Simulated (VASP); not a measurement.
All values below come from PBE GGA, VASP's PBE PAW potentials (set 64) (plane waves; VASP).

Input for VASP

File KPOINTS:
```
Automatic mesh
0
Gamma
18 18 10
0 0 0
```

INCAR:
```
# general
SYSTEM = Be
PREC   = Accurate
ENCUT  = 480
LREAL  = .False.   # projection in real space or not
LASPH  = .True.   # aspherical one-centre terms

# electronic loop
EDIFF  = 1E-7
NELM   = 100
ALGO   = Normal   # blocked Davidson

# smearing
ISMEAR = 1   # Methfessel-Paxton
SIGMA  = 0.1

# functional
GGA    = PE   # PBE

# ions
ISIF   = 2

# output
LWAVE  = .False.
LCHARG = .False.
```

POSCAR:
```
Be
2.2667340
  0.4999937505  -0.8660145046   0.0049999375
  0.4999937505   0.8660145046   0.0049999375
  0.0156943359   0.0000000000   1.5694335940
Be
2
direct
  0.3333330000   0.6666670000   0.2500000000
  0.6666670000   0.3333330000   0.7500000000
```

POTCAR, in this order: Be (PBE.64 set). Program: vasp_std.

What VASP printed:

### OSZICAR
```
       N       E                     dE             d eps       ncg     rms          rms(c)
DAV:   1    -0.301315374445E+01   -0.30132E+01   -0.17192E+03 10482   0.514E+02
DAV:   2    -0.756177676242E+01   -0.45486E+01   -0.43785E+01 15996   0.601E+01
DAV:   3    -0.759088521814E+01   -0.29108E-01   -0.28969E-01 13182   0.433E+00
DAV:   4    -0.759092024212E+01   -0.35024E-04   -0.35011E-04 15330   0.131E-01
DAV:   5    -0.759092029096E+01   -0.48842E-07   -0.49604E-07 13098   0.194E-03    0.122E+00
DAV:   6    -0.754473855761E+01    0.46182E-01   -0.61910E-03 11712   0.116E+00    0.746E-01
DAV:   7    -0.752630139743E+01    0.18437E-01   -0.68228E-03 11754   0.121E+00    0.278E-02
DAV:   8    -0.752628013930E+01    0.21258E-04   -0.13582E-05 15432   0.444E-02    0.944E-03
DAV:   9    -0.752627910197E+01    0.10373E-05   -0.27640E-06 13020   0.208E-02    0.951E-04
DAV:  10    -0.752627895777E+01    0.14420E-06   -0.51031E-09 11898   0.803E-04    0.283E-04
DAV:  11    -0.752627882769E+01    0.13008E-06   -0.31844E-09  6420   0.755E-04    0.702E-06
DAV:  12    -0.752627882457E+01    0.31214E-08   -0.14642E-10  6630   0.149E-04
   1 F= -.75262788E+01 E0= -.75262979E+01  d E =0.573237E-04
```

**OUTCAR**
```
------------------------ aborting loop because EDIFF is reached ----------------------------------------
  FORCE on cell =-STRESS in cart. coord.  units (eV):
  Direction    XX          YY          ZZ          XY          YZ          ZX
  --------------------------------------------------------------------------------------
  Total       -0.0877715     -0.0929480      0.2010172      0.0000000      0.0000000     -0.3125643
  in kB       -8.8847071     -9.4087057     20.3480575      0.0000000      0.0000000    -31.6394560
  external PRESSURE =       0.6848816 kB  Pullay stress =       0.0000000 kB
  volume of cell :       15.83
      direct lattice vectors                 reciprocal lattice vectors
     1.133352834 -1.963024522  0.011333528     0.441213001 -0.254708993 -0.004412130
     1.133352834  1.963024522  0.011333528     0.441213001  0.254708993 -0.004412130
     0.035574885  0.000000000  3.557488488    -0.002811253  0.000000000  0.281125298
 POSITION                                       TOTAL-FORCE (eV/Angst)
 -----------------------------------------------------------------------------------
      1.14225      0.65434      0.90071        -0.000000     -0.003279      0.000000
      1.16003     -0.65434      2.67945         0.000000      0.003279     -0.000000
 -----------------------------------------------------------------------------------
    total drift:                                0.000000      0.000000     -0.000000
  FREE ENERGIE OF THE ION-ELECTRON SYSTEM (eV)
  ---------------------------------------------------
  free  energy   TOTEN  =        -7.5262788246 eV

  energy  without entropy=       -7.5263361482  energy(sigma->0) =       -7.52629793
```
(Selected blocks of OUTCAR.)

The compound is Be in the hcp structure. This cell was strained or had an atom moved on purpose.
